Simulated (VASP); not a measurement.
A convergence study with VASP on FeAl (CsCl type): a few settings are varied, all else stays as given below, so the limit is that of these other settings. The cell's lengths are 1 % over those of the tabulated start and one atom is moved, so it is off equilibrium.

```
AlFe
1.0
    2.93910     0.00000     0.00000
    0.00000     2.93910     0.00000
    0.00000     0.00000     2.93910
Al Fe
1 1
Direct
  0.50000   0.50000   0.50000
  0.02062   0.00000   0.00000
```

Method: PBE GGA, VASP's PBE PAW potentials (set 64) (plane waves; VASP 6.6.1). The last row used: ADDGRID = .TRUE., 500 eV cut-off, 14×14×14 Γ-centred mesh, first-order Methfessel-Paxton smearing of 0.10 eV, potentials Al Fe.

```
setting                                         E (eV/atom)  pressure (GPa)  largest force (eV/Å)  plane waves
----------------------------------------------  -----------  --------------  --------------------  -----------
ADDGRID = unset, ENCUT = 200, PREC = Low            -6.0704          -52.85                 0.336          174
ADDGRID = unset, ENCUT = 200, PREC = Normal         -6.0703          -52.87                 0.332          174
ADDGRID = .TRUE., ENCUT = 200, PREC = Normal        -6.0703               ?                 0.336          174
ADDGRID = .TRUE., ENCUT = 200, PREC = Accurate      -6.0717          -52.84                 0.335          174
ADDGRID = unset, ENCUT = 300, PREC = Low            -6.2680          -11.03                 0.383          308
ADDGRID = unset, ENCUT = 300, PREC = Normal         -6.2678          -11.07                 0.384          308
ADDGRID = .TRUE., ENCUT = 300, PREC = Normal        -6.2678          -11.07                 0.384          308
ADDGRID = .TRUE., ENCUT = 300, PREC = Accurate            ?               ?                 0.384          308
ADDGRID = unset, ENCUT = 400, PREC = Low            -6.2669          -11.28                 0.380          480
ADDGRID = unset, ENCUT = 400, PREC = Normal         -6.2667          -11.32                 0.382          480
ADDGRID = .TRUE., ENCUT = 400, PREC = Normal        -6.2667          -11.32                 0.381          480
ADDGRID = .TRUE., ENCUT = 400, PREC = Accurate      -6.2667          -11.32                 0.381          480
ADDGRID = unset, ENCUT = 500, PREC = Low            -6.2671          -11.00                 0.380          660
ADDGRID = unset, ENCUT = 500, PREC = Normal         -6.2668          -11.05                 0.381          660
ADDGRID = .TRUE., ENCUT = 500, PREC = Normal        -6.2668          -11.05                 0.381          660
ADDGRID = .TRUE., ENCUT = 500, PREC = Accurate      -6.2668          -11.05                 0.381          660
```

**Question.** Fill in the missing entries.

**Answer.** 
- ADDGRID = .TRUE., ENCUT = 300, PREC = Accurate, E (eV/atom): -6.2676
- ADDGRID = .TRUE., ENCUT = 300, PREC = Accurate, pressure (GPa): -11.08
- ADDGRID = .TRUE., ENCUT = 200, PREC = Normal, pressure (GPa): -52.88

Left out are rungs that failed or repeat a setting and relaxations that didn't move; long series are thinned to 24 rows.

The compound is FeAl in the CsCl type structure. The cell was not relaxed at this level, it is distorted from the ideal structure. The run is not spin-polarised, so no magnetic state was tried. The electron count is odd and the run is not spin-polarised, which forces a metal.
